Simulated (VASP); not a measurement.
**A VASP 6.6.1 single-point calculation on GeSe**

INCAR

```
PREC = Accurate
SIGMA = 0.02
ENCUT = 100
NBANDS = 17
NSW = 0
LCHARG = .FALSE.
NELM = 84
ISIF = 2
IBRION = -1
LASPH = .TRUE.
EDIFF = 1E-7
GGA = PE
ISMEAR = -1
LWAVE = .FALSE.
LREAL = .FALSE.
```

KPOINTS

```
KPOINTS created by Atomic Simulation Environment
0
Gamma
8 8 8
0 0 0
```

POSCAR

```
Ge Se
 1.0000000000000000
     0.0000000000000000    2.8108905653999998    2.8671083767000001
     2.8108905653999998    0.0000000000000000    2.8671083767000001
     2.8108905653999998    2.8108905653999998    0.0000000000000000
 Ge  Se
   1   1
Cartesian
  0.0000000000000000  0.0000000000000000  0.0000000000000000
  2.8108905653999998  2.8108905653999998  2.8671083767000001
```

The recommended PBE PAW datasets give the neutral cell 20 valence electrons.

Command

```
mpirun -np 1 vasp_std
```

OSZICAR

```
N       E                     dE             d eps       ncg     rms          rms(c)
DAV:   1     0.255741113135E+03    0.25574E+03   -0.31598E+03  2599   0.263E+02
DAV:   2     0.230908033008E+03   -0.24833E+02   -0.23614E+02  2703   0.765E+01
DAV:   3     0.230510989516E+03   -0.39704E+00   -0.39530E+00  2271   0.903E+00
DAV:   4     0.230509697627E+03   -0.12919E-02   -0.12914E-02  2546   0.487E-01
DAV:   5     0.230509687521E+03   -0.10106E-04   -0.10105E-04  2277   0.309E-02    0.707E+01
DAV:   6     0.384633174539E+03    0.15412E+03   -0.65917E+02  2043   0.138E+02    0.427E+01
DAV:   7     0.399032555605E+03    0.14399E+02   -0.21947E+01  2347   0.252E+01    0.321E+01
DAV:   8     0.401656724555E+03    0.26242E+01   -0.37722E+01  2135   0.210E+01    0.184E+01
DAV:   9     0.398436090778E+03   -0.32206E+01   -0.98806E+01  2692   0.244E+01    0.208E+01
DAV:  10     0.403615842035E+03    0.51798E+01   -0.11325E+01  2107   0.145E+01    0.327E+00
...
DAV:  16     0.403904356746E+03    0.41042E-03   -0.85230E-04  2149   0.756E-02    0.112E-01
DAV:  17     0.403904441790E+03    0.85044E-04   -0.27582E-04  2179   0.442E-02    0.817E-02
DAV:  18     0.403904453037E+03    0.11247E-04   -0.15046E-05  2340   0.136E-02    0.166E-02
DAV:  19     0.403904457668E+03    0.46313E-05   -0.25471E-05  2120   0.121E-02    0.111E-02
DAV:  20     0.403904462466E+03    0.47978E-05   -0.79778E-06  2134   0.730E-03    0.926E-03
DAV:  21     0.403904461518E+03   -0.94755E-06   -0.13507E-07  1792   0.191E-03    0.289E-03
DAV:  22     0.403904461159E+03   -0.35893E-06   -0.15301E-08  1039   0.351E-04    0.789E-04
DAV:  23     0.403904461004E+03   -0.15498E-06   -0.77280E-09  1034   0.238E-04    0.440E-04
DAV:  24     0.403904460923E+03   -0.80841E-07   -0.32130E-10  1027   0.887E-05
   1 F= 0.40390446E+03 E0= 0.40390478E+03  d E =-.643430E-03
```

It converged. Results: gap between bands v and c on the k mesh 0.08 eV; least direct gap on the k mesh 0.44 eV; pressure -5377.9 GPa. Band v is the last that the valence electrons fill when counted band by band, and c is the next.

Question: What is wrong with this input?

Answer: Cutoff far too low. On sound settings PBE gives a gap of 0.08 eV on its mesh and a pressure of 0.2 GPa for the intended cell. This run's energy (σ→0) differs from it by 206173 meV an atom.

Time and hardware: the VASP run behind this (2 atoms in its input) took 7.1 s (wall time) on one MPI rank of Intel Xeon Platinum 8488C. The host was shared with other jobs.
